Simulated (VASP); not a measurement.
# MoSeS in VASP: single point with PBEsol

Aim: the single point of MoSeS with PBEsol.

Program: VASP 6.6.1. These are calculated values, not measurements. Logs are shortened: lines on timing, memory, paths and dates and some standing lists are left out, and cuts for length are marked.

**1. The cell of the first run**

The cell holds a sheet with vacuum, 3 atoms: a = 3.185 Å, b = 3.185 Å, c = 19.230 Å, α = 90.00°, β = 90.00°, γ = 120.00°.

**2. Single point, PBEsol**

INCAR reads:

```
PREC     = Accurate       # precision mode
ENCUT    = 400            # plane-wave cutoff, eV
EDIFF    = 1E-6           # SCF threshold, eV
ISMEAR   = 0              # smearing method
SIGMA    = 0.03           # smearing width, eV
LREAL    = False          # projectors in reciprocal space
LASPH    = True           # aspherical terms in the spheres
NELM     = 120            # most SCF steps
ALGO     = Normal         # electronic algorithm
ISIF     = 2              # what is computed and relaxed
LWAVE    = False          # write WAVECAR
LCHARG   = False          # write CHGCAR
LDIPOL   = True         
IDIPOL   = 3            
DIPOL    = 0.5 0.5 0.498
GGA      = PS             # functional
NBANDS   = 20             # bands
GGA_COMPAT= False        
NELMDL   = -8
```

KPOINTS reads:

```
Automatic mesh
0
Gamma
  12 12 1
```

POSCAR reads:

```
MoSeS
1.0
    3.1854282973      0.0000000000      0.0000000000
   -1.5927141486      2.7586618274      0.0000000000
    0.0000000000      0.0000000000     19.2295532459
S Mo Se
1 1 1
Direct
    0.6666666667      0.3333333333      0.4160263058
    0.3333333333      0.6666666667      0.4954937281
    0.6666666667      0.3333333333      0.5839736942
```

Potentials or basis: VASP PAW PBE potentials, release 64 (S, Mo_sv, Se).

Run with:

```sh
$ cat potpaw_PBE.64/S/POTCAR potpaw_PBE.64/Mo_sv/POTCAR potpaw_PBE.64/Se/POTCAR > POTCAR
$ mpirun -np 1 vasp_std > vasp.out
```

OUTCAR:

```text
PREC = Accurate
   ENCUT = 400
   EDIFF = 1E-6
   ISMEAR = 0
   LREAL = False
   LASPH = True
   NELM = 120
   ISIF = 2
   GGA = PS
   NELMDL = -8

 ion  position               nearest neighbor table
   1  0.667  0.333  0.416-   2 2.39   2 2.39   2 2.39
   2  0.333  0.667  0.495-   1 2.39   1 2.39   1 2.39   3 2.51   3 2.51   3 2.51
   3  0.667  0.333  0.584-   2 2.51   2 2.51   2 2.51

  LATTYP: Found a hexagonal cell.
 ALAT       =     3.1854282973
 C/A-ratio  =     6.0367245630

  Lattice vectors:

 A1 = (   3.1854282973,   0.0000000000,   0.0000000000)
 A2 = (  -1.5927141486,   2.7586618274,   0.0000000000)
 A3 = (   0.0000000000,   0.0000000000,  19.2295532459)

Analysis of symmetry for initial positions (statically):
=====================================================================
 Subroutine PRICEL returns:
 Original cell was already a primitive cell.

 Routine SETGRP: Setting up the symmetry group for a
 hexagonal supercell.

 Subroutine GETGRP returns: Found  6 space group operations
 (whereof  6 operations were pure point group operations)
 out of a pool of 24 trial point group operations.

The static configuration has the point symmetry C_3v.

Analysis of symmetry for dynamics (positions and initial velocities):
=====================================================================
 Subroutine PRICEL returns:
 Original cell was already a primitive cell.

 Routine SETGRP: Setting up the symmetry group for a
 hexagonal supercell.

 Subroutine GETGRP returns: Found  6 space group operations
 (whereof  6 operations were pure point group operations)
 out of a pool of 24 trial point group operations.

The dynamic configuration has the point symmetry C_3v.

 Subroutine INISYM returns: Found  6 space group operations
 (whereof  6 operations are pure point group operations),
 and found     1 'primitive' translations

----------------------------------------------------------------------------------------

                                     Primitive cell

  volume of cell :     168.9801

  direct lattice vectors                    reciprocal lattice vectors
     3.185428297  0.000000000  0.000000000     0.313929527  0.181247297  0.000000000
    -1.592714149  2.758661827  0.000000000     0.000000000  0.362494594  0.000000000
     0.000000000  0.000000000 19.229553246     0.000000000  0.000000000  0.052003288

  length of vectors
     3.185428297  3.185428297 19.229553246     0.362494594  0.362494594  0.052003288

  position of ions in fractional coordinates (direct lattice)
     0.666666667  0.333333333  0.416026306
     0.333333333  0.666666667  0.495493728
     0.666666667  0.333333333  0.583973694

  ion indices of the primitive-cell ions
   primitive index   ion index
                 1           1
                 2           2
                 3           3

----------------------------------------------------------------------------------------

 KPOINTS: Automatic mesh

Automatic generation of k-mesh.
 Grid dimensions read from file:
 generate k-points for:   12   12    1

 Generating k-lattice:

  Cartesian coordinates                     Fractional coordinates (reciprocal lattice)
     0.026160794  0.015103941  0.000000000     0.083333333  0.000000000  0.000000000
     0.000000000  0.030207883  0.000000000     0.000000000  0.083333333  0.000000000
     0.000000000  0.000000000  0.052003288     0.000000000  0.000000000  1.000000000

  Length of vectors
     0.030207883  0.030207883  0.052003288

  Shift w.r.t. Gamma in fractional coordinates (k-lattice)
     0.000000000  0.000000000  0.000000000

 Subroutine IBZKPT returns following result:
 ===========================================

 Found     19 irreducible k-points:

 Following reciprocal coordinates:
            Coordinates               Weight
  0.000000  0.000000  0.000000      1.000000
  0.083333 -0.000000  0.000000      6.000000
  0.166667  0.000000  0.000000      6.000000
  0.250000  0.000000  0.000000      6.000000
  0.333333  0.000000  0.000000      6.000000
  0.416667  0.000000  0.000000      6.000000
[... 11 lines left out ...]
  0.333333  0.250000  0.000000     12.000000
  0.333333  0.333333  0.000000      2.000000
   k-points           NKPTS =     19   k-points in BZ     NKDIM =     19   number of bands    NBANDS=     20
   number of dos      NEDOS =    301   number of ions     NIONS =      3
   total plane-waves  NPLWV =  72576
   dimension x,y,z NGX =    24 NGY =   24 NGZ =  126
   dimension x,y,z NGXF=    48 NGYF=   48 NGZF=  252
   ions per type =               1   1   1
   NGX,Y,Z   is equivalent  to a cutoff of  12.53, 12.53, 10.89 a.u.
   NGXF,Y,Z  is equivalent  to a cutoff of  25.05, 25.05, 21.79 a.u.
 SYSTEM =  unknown system
   PREC   = accura    normal or accurate (medium, high low for compatibility)
   ISTART =      0    job   : 0-new  1-cont  2-samecut
   ICHARG =      2    charge: 1-file 2-atom 10-const
   ISPIN  =      1    spin polarized calculation?
   LNONCOLLINEAR =      F non collinear calculations
   LSORBIT =      F    spin-orbit coupling
   LASPH  =      T    aspherical Exc in radial PAW
   ENCUT  =  400.0 eV  29.40 Ry    5.42 a.u.   5.19  5.19 31.36*2*pi/ulx,y,z
   NELM   =    120;   NELMIN=  2; NELMDL= -8     # of ELM steps
   EDIFF  = 0.1E-05   stopping-criterion for ELM
   LREAL  =      F    real-space projection
[... 7 lines left out ...]
   TEBEG  =    0.0;   TEEND  =   0.0 temperature during run
   PSTRESS=    0.0 pullay stress
   NELECT =      26.0000    total number of electrons
   NUPDOWN=      -1.0000    fix difference up-down
   EMIN   =  10.00;   EMAX   =-10.00  energy-range for DOS
   EFERMI =   0.00;   METHOD = LEGACY
   ISMEAR =     0;   SIGMA  =   0.03  broadening in eV -4-tet -1-fermi 0-gaus
   EFERMI_NEDOS =   21; number of points for ismear=-14 and -15
   IALGO  =     38    algorithm
   IMIX   =      4    mixing-type and parameters
     AMIX     =   0.40;   BMIX     =  1.00
     AMIX_MAG =   1.60;   BMIX_MAG =  1.00
  volume/ion in A,a.u.               =      56.33       380.11
  Fermi-wavevector in a.u.,A,eV,Ry     =   0.877245  1.657752 10.470477  0.769558
  Thomas-Fermi vector in A             =   1.997167
   LORBIT       =      0    0 simple, 1 ext, 2 COOP (PROOUT), +10 PAW based schemes
   GGA     = PS    functional components
   LHFCALC =     F    Hartree Fock is set to
   AEXX    =    0.0000 exact exchange contribution
   IVDW    =     0    specifies the selected vdW correction
   LEPSILON=     F    determine dielectric tensor
   LRPA    =     F    only Hartree local field effects (RPA)
 non-spin polarized calculation
 Gauss-broadening in eV      SIGMA  =   0.03
  energy-cutoff  :      400.00
  volume of cell :      168.98
 maximum number of plane-waves:      3086
 NGX is ok and might be reduce to    24
   NGX = 11   NGY = 11   NGZ = 63

 number of electron      26.0000001 magnetization

 dipolmoment           0.000000      0.000000     -0.034428 electrons x Angstroem

 Free energy of the ion-electron system (eV)
  ---------------------------------------------------
  ext. energy  EPLUGINS =         0.00000000
  ---------------------------------------------------
  free energy    TOTEN  =       -22.47653524 eV

  energy without entropy =      -22.47653524  energy(sigma->0) =      -22.47653524

 E-fermi :  -1.4441     XC(G=0):  -4.1326

 val. band max:       -1.6224653755   @ k =   0.3333   0.3333   0.0000
 cond. band min:       0.1122137689   @ k =   0.1667   0.1667   0.0000
 fundamental gap:      1.7346791444
 Fermi energy:        -1.4441314850

 k-point     1 :       0.0000    0.0000    0.0000
  band No.  band energies     occupation
      1     -62.2653      2.00000
      2     -36.4972      2.00000
      3     -36.2338      2.00000
      4     -36.2338      2.00000
      5     -16.0557      2.00000
      6     -14.6787      2.00000
[... 12 lines left out ...]
     19       4.0614      0.00000
     20       4.3364      0.00000

 k-point     2 :       0.0833   -0.0000    0.0000
  band No.  band energies     occupation
      1     -62.2628      2.00000
      2     -36.4919      2.00000
      3     -36.2595      2.00000
      4     -36.2396      2.00000
      5     -15.9490      2.00000
      6     -14.6256      2.00000
[... 12 lines left out ...]
     19       4.2060      0.00000
     20       4.5661      0.00000

 k-point     3 :       0.1667    0.0000    0.0000
  band No.  band energies     occupation
      1     -62.2559      2.00000
      2     -36.4776      2.00000
      3     -36.3297      2.00000
      4     -36.2556      2.00000
      5     -15.6431      2.00000
      6     -14.4744      2.00000
[... 12 lines left out ...]
     19       4.6065      0.00000
     20       5.0034      0.00000

 k-point     4 :       0.2500    0.0000    0.0000
  band No.  band energies     occupation
      1     -62.2464      2.00000
      2     -36.4581      2.00000
      3     -36.4243      2.00000
      4     -36.2774      2.00000
      5     -15.1839      2.00000
      6     -14.2506      2.00000
[... 12 lines left out ...]
     19       5.2130      0.00000
     20       5.5987      0.00000

 k-point     5 :       0.3333    0.0000    0.0000
  band No.  band energies     occupation
      1     -62.2369      2.00000
      2     -36.5175      2.00000
      3     -36.4383      2.00000
      4     -36.2991      2.00000
      5     -14.6578      2.00000
      6     -14.0004      2.00000
[... 12 lines left out ...]
     19       5.8276      0.00000
     20       6.0543      0.00000
[... 238 lines left out ...]
      6     -13.6131      2.00000
[... 12 lines left out ...]
     19       7.0529      0.00000
     20       7.5520      0.00000

 k-point    17 :       0.2500    0.2500    0.0000
  band No.  band energies     occupation
      1     -62.2274      2.00000
      2     -36.5402      2.00000
      3     -36.4187      2.00000
      4     -36.3920      2.00000
      5     -14.0668      2.00000
      6     -13.6939      2.00000
[... 12 lines left out ...]
     19       6.5067      0.00000
     20       6.8962      0.00000

 k-point    18 :       0.3333    0.2500    0.0000
  band No.  band energies     occupation
      1     -62.2239      2.00000
      2     -36.5448      2.00000
      3     -36.4295      2.00000
      4     -36.4115      2.00000
      5     -13.8281      2.00000
      6     -13.5589      2.00000
[... 12 lines left out ...]
     19       6.3558      0.00000
     20       7.4645      0.00000

 k-point    19 :       0.3333    0.3333    0.0000
  band No.  band energies     occupation
      1     -62.2226      2.00000
      2     -36.5165      2.00000
      3     -36.4731      2.00000
      4     -36.4087      2.00000
      5     -13.7439      2.00000
      6     -13.5029      2.00000
[... 12 lines left out ...]
     19       5.5615      0.00000
     20       7.8388      0.00000

------------------------ aborting loop because EDIFF is reached ----------------------------------------

 vacuum level on the upper side and lower side of the slab       (xc-potential included)        -0.596         0.075

  FORCE on cell =-STRESS in cart. coord.  units (eV):
  Direction    XX          YY          ZZ          XY          YZ          ZX
  --------------------------------------------------------------------------------------
  -------------------------------------------------------------------------------------
  Total        0.5100603      0.5100603      0.1315695      0.0000000      0.0000000     -0.0000000
  in kB        4.8361149      4.8361149      1.2474709      0.0000000      0.0000000     -0.0000000
  external PRESSURE =       3.6399003 kB  Pullay stress =       0.0000000 kB

 VOLUME and BASIS-vectors are now :
 -----------------------------------------------------------------------------
  energy-cutoff  :      400.00
  volume of cell :      168.98
      direct lattice vectors                 reciprocal lattice vectors
     3.185428297  0.000000000  0.000000000     0.313929527  0.181247297  0.000000000
    -1.592714149  2.758661827  0.000000000     0.000000000  0.362494594  0.000000000
     0.000000000  0.000000000 19.229553246     0.000000000  0.000000000  0.052003288

 POSITION                                       TOTAL-FORCE (eV/Angst)
 -----------------------------------------------------------------------------------
      1.59271      0.91955      8.00000        -0.000000     -0.000000     -0.054362
     -0.00000      1.83911      9.52812         0.000000      0.000000     -0.041033
      1.59271      0.91955     11.22955        -0.000000     -0.000000      0.095394
 -----------------------------------------------------------------------------------
    total drift:                                0.000000     -0.000000      0.000816

  FREE ENERGIE OF THE ION-ELECTRON SYSTEM (eV)
  ---------------------------------------------------
  free  energy   TOTEN  =       -22.4765352404 eV

  energy  without entropy=      -22.4765352404  energy(sigma->0) =      -22.47653524

 vacuum level on the upper side and lower side of the slab         3.527         4.213
```

It took 1.8 min on 1 thread of Intel Xeon 8481C, shared host; peak memory 0.26 GiB.

What came out:

```yaml
Free_energy: -22.4765 eV
Largest_force: 0.095 eV/Å
Band_gap_on_the_k_mesh: 1.73 eV (least direct gap 1.76 eV)
```

Forces on the atoms (eV/Å):
```
S    0.000  0.000 -0.054
Mo   0.000  0.000 -0.041
Se   0.000  0.000  0.095
```

Levels at points of the mesh, in eV from the valence-band top:
| k point | band 10 | band 11 | band 12 | band 13 | band 14 | band 15 | band 16 | band 17 |
| --- | --- | --- | --- | --- | --- | --- | --- | --- |
| (0.00, 0.00, 0.00) | -2.05 | -1.12 | -1.12 | -0.14 | 3.00 | 3.00 | 3.38 | 3.38 |
| (0.50, 0.00, 0.00) | -3.00 | -1.98 | -0.67 | -0.62 | 2.30 | 2.69 | 3.82 | 4.40 |

Caveat: the PAW data sets were made with another functional, which shifts forces and pressure a little.
